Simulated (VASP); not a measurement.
Computed with PBE GGA, VASP's PBE PAW potentials (set 64) (plane waves; VASP).

The input files of a VASP run:

### POSCAR
```
Li2Se
3.0
  0.0000000000   1.0000000000   1.0000000000
  1.0000000000   0.0000000000   1.0000000000
  1.0000000000   1.0000000000   0.0000000000
Li Se
2 1
Cart
  0.5000000000   0.5000000000   0.5000000000
  1.5000000000   1.5000000000   1.5000000000
  0.0000000000   0.0000000000   0.0000000000
```

KPOINTS:
```
Automatic mesh
0
Gamma
4 4 4
0 0 0
```

### INCAR
```
SYSTEM = Li2Se
PREC = Normal
ENCUT = 500
EDIFF = 1E-8
NELM = 100
ALGO = Normal
LREAL = .FALSE.
LASPH = .TRUE.
ISMEAR = 0
SIGMA = 0.01
GGA = PE
LWAVE = .TRUE.
LCHARG = .FALSE.
```

POTCAR, in this order: Li_sv_GW Se_GW (PBE.64 set). Program: vasp_std.

Output

File OSZICAR:
```
       N       E                     dE             d eps       ncg     rms          rms(c)
DAV:   1     0.296665519304E+02    0.29667E+02   -0.62632E+03   184   0.105E+03
DAV:   2    -0.127454718947E+02   -0.42412E+02   -0.40659E+02   196   0.252E+02
DAV:   3    -0.148318432694E+02   -0.20864E+01   -0.20809E+01   186   0.370E+01
DAV:   4    -0.148566194181E+02   -0.24776E-01   -0.24765E-01   222   0.557E+00
DAV:   5    -0.148566728882E+02   -0.53470E-04   -0.53469E-04   200   0.194E-01    0.106E+01
DAV:   6    -0.146852794376E+02    0.17139E+00   -0.32158E-01   170   0.254E+00    0.700E+00
DAV:   7    -0.146775706716E+02    0.77088E-02   -0.20705E-01   178   0.239E+00    0.131E+00
DAV:   8    -0.146781571572E+02   -0.58649E-03   -0.21882E-02   170   0.795E-01    0.833E-02
DAV:   9    -0.146791509165E+02   -0.99376E-03   -0.15639E-03   174   0.274E-01    0.421E-02
DAV:  10    -0.146792173123E+02   -0.66396E-04   -0.90470E-05   182   0.558E-02    0.905E-03
DAV:  11    -0.146792247626E+02   -0.74503E-05   -0.12308E-05   174   0.236E-02    0.348E-03
DAV:  12    -0.146792251848E+02   -0.42227E-06   -0.75752E-07   180   0.703E-03    0.953E-04
DAV:  13    -0.146792253293E+02   -0.14447E-06   -0.30541E-08   180   0.269E-03    0.504E-04
DAV:  14    -0.146792253264E+02    0.29041E-08   -0.69333E-09   158   0.705E-04
   1 F= -.14679225E+02 E0= -.14679225E+02  d E =-.766341E-18
```

### OUTCAR
```
------------------------ aborting loop because EDIFF is reached ----------------------------------------
  FORCE on cell =-STRESS in cart. coord.  units (eV):
  Direction    XX          YY          ZZ          XY          YZ          ZX
  --------------------------------------------------------------------------------------
  Total       -0.2128312     -0.2128312     -0.2128312      0.0000000      0.0000000      0.0000000
  in kB       -6.3146913     -6.3146913     -6.3146913      0.0000000      0.0000000      0.0000000
  external PRESSURE =      -6.3146913 kB  Pullay stress =       0.0000000 kB
  volume of cell :       54.00
      direct lattice vectors                 reciprocal lattice vectors
     0.000000000  3.000000000  3.000000000    -0.166666667  0.166666667  0.166666667
     3.000000000  0.000000000  3.000000000     0.166666667 -0.166666667  0.166666667
     3.000000000  3.000000000  0.000000000     0.166666667  0.166666667 -0.166666667
 POSITION                                       TOTAL-FORCE (eV/Angst)
 -----------------------------------------------------------------------------------
      1.50000      1.50000      1.50000        -0.000000     -0.000000     -0.000000
      4.50000      4.50000      4.50000         0.000000      0.000000      0.000000
      0.00000      0.00000      0.00000        -0.000000      0.000000     -0.000000
 -----------------------------------------------------------------------------------
    total drift:                               -0.000000      0.000000      0.000000
  FREE ENERGIE OF THE ION-ELECTRON SYSTEM (eV)
  ---------------------------------------------------
  free  energy   TOTEN  =       -14.6792253264 eV

  energy  without entropy=      -14.6792253264  energy(sigma->0) =      -14.67922533
```
(Selected blocks of OUTCAR.)

The compound is Li2Se in the antifluorite structure. The cell was not relaxed at this level. The k-mesh is coarse (spacing up to 0.45 per Å, 2π included), so the numbers may not be converged in it.
